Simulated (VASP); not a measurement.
# CaPb (P4/mmm) in VASP: notebook, part 2 of 2

VASP 6.6.1. Earlier steps stand in the parts before.

## Step 3: Relaxation of volume and atoms at fixed shape, PBEsol

This run uses another cell than the first one, of 36.59 Å³/atom, 1.298 times its volume.

File INCAR:

```
  ALGO = Normal
  EDIFF = 1E-7
  EDIFFG = -0.03
  ENCUT = 600
  GGA = PS
  IBRION = 2
  ISIF = 8
  ISMEAR = 1
  LASPH = True
  LCHARG = False
  LREAL = False
  LWAVE = False
  NELM = 80
  NSW = 80
  PREC = Accurate
  SIGMA = 0.05
```

File KPOINTS:

```
k-points
0
Gamma
  4 4 4
```

File POSCAR:

```
CaPb
1.0
    5.2700000000      0.0000000000      0.0000000000
    0.0000000000      5.2700000000      0.0000000000
    0.0000000000      0.0000000000      5.2700000000
Ca Pb
2 2
Direct
    0.0000000000      0.0000000000      0.0000000000
    0.0000000000      0.5000000000      0.5000000000
    0.5000000000      0.0000000000      0.5000000000
    0.5000000000      0.5000000000      0.0000000000
```

Potentials or basis: VASP PAW PBE potentials, release 64 (Ca_sv, Pb_d).

Started as:

```sh
> cat potpaw_PBE.64/Ca_sv/POTCAR potpaw_PBE.64/Pb_d/POTCAR > POTCAR
> mpirun -np 1 vasp_std > vasp.out
```

OUTCAR:

```text
EDIFF = 1E-7
   EDIFFG = -0.03
   ENCUT = 600
   GGA = PS
   IBRION = 2
   ISIF = 8
   ISMEAR = 1
   LASPH = True
   LREAL = False
   NELM = 80
   NSW = 80
   PREC = Accurate

 ion  position               nearest neighbor table
   1  0.000  0.000  0.000-
   2  0.000  0.500  0.500-
   3  0.500  0.000  0.500-   4 3.73   4 3.73   4 3.73   4 3.73
   4  0.500  0.500  0.000-   3 3.73   3 3.73   3 3.73   3 3.73

  LATTYP: Found a simple cubic cell.
 ALAT       =     5.2700000000

  Lattice vectors:

 A1 = (   5.2700000000,   0.0000000000,   0.0000000000)
 A2 = (   0.0000000000,   5.2700000000,   0.0000000000)
 A3 = (   0.0000000000,   0.0000000000,   5.2700000000)

Analysis of symmetry for initial positions (statically):
=====================================================================
 Subroutine PRICEL returns following result:

  LATTYP: Found a simple tetragonal cell.
 ALAT       =     3.7264527369
 C/A-ratio  =     1.4142135624

  Lattice vectors:

 A1 = (   0.0000000000,   2.6350000000,  -2.6350000000)
 A2 = (   0.0000000000,   2.6350000000,   2.6350000000)
 A3 = (   5.2700000000,   0.0000000000,   0.0000000000)

   2 primitive cells build up your supercell.

 Routine SETGRP: Setting up the symmetry group for a
 simple cubic supercell.

 Subroutine GETGRP returns: Found 16 space group operations
 (whereof 16 operations were pure point group operations)
 out of a pool of 48 trial point group operations.

The static configuration has the point symmetry D_4h.

Analysis of symmetry for dynamics (positions and initial velocities):
=====================================================================
 Subroutine PRICEL returns following result:

  LATTYP: Found a simple tetragonal cell.
 ALAT       =     3.7264527369
 C/A-ratio  =     1.4142135624

  Lattice vectors:

 A1 = (   0.0000000000,   2.6350000000,  -2.6350000000)
 A2 = (   0.0000000000,   2.6350000000,   2.6350000000)
 A3 = (   5.2700000000,   0.0000000000,   0.0000000000)

   2 primitive cells build up your supercell.

 Routine SETGRP: Setting up the symmetry group for a
 simple cubic supercell.

 Subroutine GETGRP returns: Found 16 space group operations
 (whereof 16 operations were pure point group operations)
 out of a pool of 48 trial point group operations.

The dynamic configuration has the point symmetry D_4h.

 Subroutine INISYM returns: Found 16 space group operations
 (whereof 16 operations are pure point group operations),
 and found     2 'primitive' translations

----------------------------------------------------------------------------------------

                                     Primitive cell

  volume of cell :      73.1816

  direct lattice vectors                    reciprocal lattice vectors
     0.000000000  2.635000000 -2.635000000     0.000000000  0.189753321 -0.189753321
     0.000000000  2.635000000  2.635000000     0.000000000  0.189753321  0.189753321
     5.270000000  0.000000000  0.000000000     0.189753321  0.000000000  0.000000000

  length of vectors
     3.726452737  3.726452737  5.270000000     0.268351720  0.268351720  0.189753321

  position of ions in fractional coordinates (direct lattice)
     0.000000000  0.000000000  0.000000000
     0.500000000  0.500000000  0.500000000

  ion indices of the primitive-cell ions
   primitive index   ion index
                 1           1
                 2           3

----------------------------------------------------------------------------------------

 KPOINTS: k-points

Automatic generation of k-mesh.
 Grid dimensions read from file:
 generate k-points for:    4    4    4

 Generating k-lattice:

  Cartesian coordinates                     Fractional coordinates (reciprocal lattice)
     0.047438330  0.000000000  0.000000000     0.250000000  0.000000000  0.000000000
     0.000000000  0.047438330  0.000000000     0.000000000  0.250000000  0.000000000
     0.000000000  0.000000000  0.047438330     0.000000000  0.000000000  0.250000000

  Length of vectors
     0.047438330  0.047438330  0.047438330

  Shift w.r.t. Gamma in fractional coordinates (k-lattice)
     0.000000000  0.000000000  0.000000000

 Subroutine IBZKPT returns following result:
 ===========================================

 Found     18 irreducible k-points:

 Following reciprocal coordinates:
            Coordinates               Weight
  0.000000  0.000000  0.000000      1.000000
  0.250000  0.000000  0.000000      2.000000
  0.000000  0.250000  0.000000      4.000000
  0.500000  0.000000  0.000000      1.000000
  0.000000  0.500000  0.000000      2.000000
  0.250000  0.250000  0.000000      8.000000
[... 10 lines left out ...]
  0.250000  0.500000  0.500000      2.000000
  0.500000  0.500000  0.500000      1.000000
   k-points           NKPTS =     18   k-points in BZ     NKDIM =     18   number of bands    NBANDS=     28
   number of dos      NEDOS =    301   number of ions     NIONS =      4
   total plane-waves  NPLWV =  74088
   dimension x,y,z NGX =    42 NGY =   42 NGZ =   42
   dimension x,y,z NGXF=    84 NGYF=   84 NGZF=   84
   ions per type =               2   2
   NGX,Y,Z   is equivalent  to a cutoff of  13.25, 13.25, 13.25 a.u.
   NGXF,Y,Z  is equivalent  to a cutoff of  26.50, 26.50, 26.50 a.u.
 SYSTEM =  unknown system
   PREC   = accura    normal or accurate (medium, high low for compatibility)
   ISTART =      0    job   : 0-new  1-cont  2-samecut
   ICHARG =      2    charge: 1-file 2-atom 10-const
   ISPIN  =      1    spin polarized calculation?
   LNONCOLLINEAR =      F non collinear calculations
   LSORBIT =      F    spin-orbit coupling
   LASPH  =      T    aspherical Exc in radial PAW
   ENCUT  =  600.0 eV  44.10 Ry    6.64 a.u.  10.53 10.53 10.53*2*pi/ulx,y,z
   NELM   =     80;   NELMIN=  2; NELMDL= -5     # of ELM steps
   EDIFF  = 0.1E-06   stopping-criterion for ELM
   LREAL  =      F    real-space projection
   EDIFFG = -.3E-01   stopping-criterion for IOM
   NSW    =     80    number of steps for IOM
   IBRION =      2    ionic relax: 0-MD 1-quasi-New 2-CG
   NFREE  =      1    steps in history (QN), initial steepest desc. (CG)
   ISIF   =      8    stress and relaxation
   ISYM   =      2    0-nonsym 1-usesym 2-fastsym
   POTIM  = 0.5000    time-step for ionic-motion
   TEBEG  =    0.0;   TEEND  =   0.0 temperature during run
   PSTRESS=    0.0 pullay stress
   NELECT =      48.0000    total number of electrons
   NUPDOWN=      -1.0000    fix difference up-down
   EMIN   =  10.00;   EMAX   =-10.00  energy-range for DOS
   EFERMI =   0.00;   METHOD = LEGACY
   ISMEAR =     1;   SIGMA  =   0.05  broadening in eV -4-tet -1-fermi 0-gaus
   EFERMI_NEDOS =   21; number of points for ismear=-14 and -15
   IALGO  =     38    algorithm
   IMIX   =      4    mixing-type and parameters
     AMIX     =   0.40;   BMIX     =  1.00
     AMIX_MAG =   1.60;   BMIX_MAG =  1.00
  volume/ion in A,a.u.               =      36.59       246.93
  Fermi-wavevector in a.u.,A,eV,Ry     =   1.128958  2.133422 17.341267  1.274547
  Thomas-Fermi vector in A             =   2.265650
   LORBIT       =      0    0 simple, 1 ext, 2 COOP (PROOUT), +10 PAW based schemes
   GGA     = PS    functional components
   LHFCALC =     F    Hartree Fock is set to
   AEXX    =    0.0000 exact exchange contribution
   IVDW    =     0    specifies the selected vdW correction
   LEPSILON=     F    determine dielectric tensor
   LRPA    =     F    only Hartree local field effects (RPA)
 conjugate gradient relaxation of ions
 non-spin polarized calculation
 Methfessel and Paxton  Order N= 1 SIGMA  =   0.05
  energy-cutoff  :      600.00
  volume of cell :      146.36
 maximum number of plane-waves:      4945
   NGX = 21   NGY = 21   NGZ = 21

--------------------------------------- Ionic step        1  -------------------------------------------

 number of electron      48.0000003 magnetization

 Free energy of the ion-electron system (eV)
  ---------------------------------------------------
  ext. energy  EPLUGINS =         0.00000000
  ---------------------------------------------------
  free energy    TOTEN  =       -13.72145843 eV

  energy without entropy =      -13.71804696  energy(sigma->0) =      -13.72032127

 E-fermi :   3.6762     XC(G=0):  -8.8327

 val. band max:        3.6743146264   @ k =   0.0000   0.5000   0.0000
 cond. band min:       3.6763526713   @ k =   0.2500   0.0000   0.5000
 fundamental gap:      0.0020380449
 Fermi energy:         3.6761508786

 k-point     1 :       0.0000    0.0000    0.0000
  band No.  band energies     occupation
      1     -38.1458      2.00000
      2     -38.1285      2.00000
      3     -19.2719      2.00000
      4     -19.2719      2.00000
      5     -19.1728      2.00000
      6     -19.1668      2.00000
[... 620 lines left out ...]
  energy  without entropy=      -14.3266248923  energy(sigma->0) =      -14.32834582

--------------------------------------- Ionic step        3  -------------------------------------------

 number of electron      48.0000010 magnetization

 Free energy of the ion-electron system (eV)
  ---------------------------------------------------
  ext. energy  EPLUGINS =         0.00000000
  ---------------------------------------------------
  free energy    TOTEN  =       -14.39950165 eV

  energy without entropy =      -14.39941415  energy(sigma->0) =      -14.39947248

 E-fermi :   5.5554     XC(G=0):  -9.8929

 val. band max:        5.5415750104   @ k =   0.0000   0.5000   0.0000
 cond. band min:       5.5698858074   @ k =   0.0000   0.2500   0.0000
 fundamental gap:      0.0283107969
 Fermi energy:         5.5553668112

 k-point     1 :       0.0000    0.0000    0.0000
  band No.  band energies     occupation
      1     -35.6422      2.00000
      2     -35.5894      2.00000
      3     -16.8894      2.00000
      4     -16.8894      2.00000
      5     -16.7148      2.00000
      6     -16.6442      2.00000
[... 578 lines left out ...]
  FREE ENERGIE OF THE ION-ELECTRON SYSTEM (eV)
  ---------------------------------------------------
  free  energy   TOTEN  =       -14.3995016459 eV

  energy  without entropy=      -14.3994141487  energy(sigma->0) =      -14.39947248

 reached required accuracy - stopping structural energy minimisation
```

It took 11 min on 1 thread of AMD EPYC, shared host; peak memory 0.28 GiB.

What came out:

```
Free energy                            : -14.3995 eV
Relaxed volume                         : 28.35 Å³/atom
Relaxed cell                           : a = 4.840 Å, b = 4.840 Å, c = 4.840 Å, α = 90.00°, β = 90.00°, γ = 90.00°
Space group after relaxing (to 0.05 Å) : P4/mmm (No. 123)
Energy gained by relaxing              : 169.5 meV/atom
Ionic steps                            : 3
Pressure after relaxing                : -0.1 GPa
Band gap on the k mesh                 : zero (band 24 reaches 5.57 eV, above the bottom of band 25 at 5.54 eV)
```

Step by step:
```tsv
step	energy change (eV)	largest force (eV/Å)	pressure (GPa)	volume (Å³)
1	0.0000	0.0000	-5.34	146.36
2	-0.6077	0.0000	-2.24	122.01
3	-0.6780	0.0000	-0.14	113.40
```

Final structure:
```xyz
4
Lattice="4.8402 0.0000 0.0000 0.0000 4.8402 0.0000 0.0000 0.0000 4.8402" Properties=species:S:1:pos:R:3 pbc="T T T"
Ca    0.0000    0.0000    0.0000
Ca    0.0000    2.4201    2.4201
Pb    2.4201    0.0000    2.4201
Pb    2.4201    2.4201    0.0000
```

Caveat: the volume moved by over 15 % at a fixed basis, so the end points are rough; the PAW data sets were made with another functional, which shifts forces and pressure a little; spin-orbit coupling is left out, which moves the levels of the heavy elements.
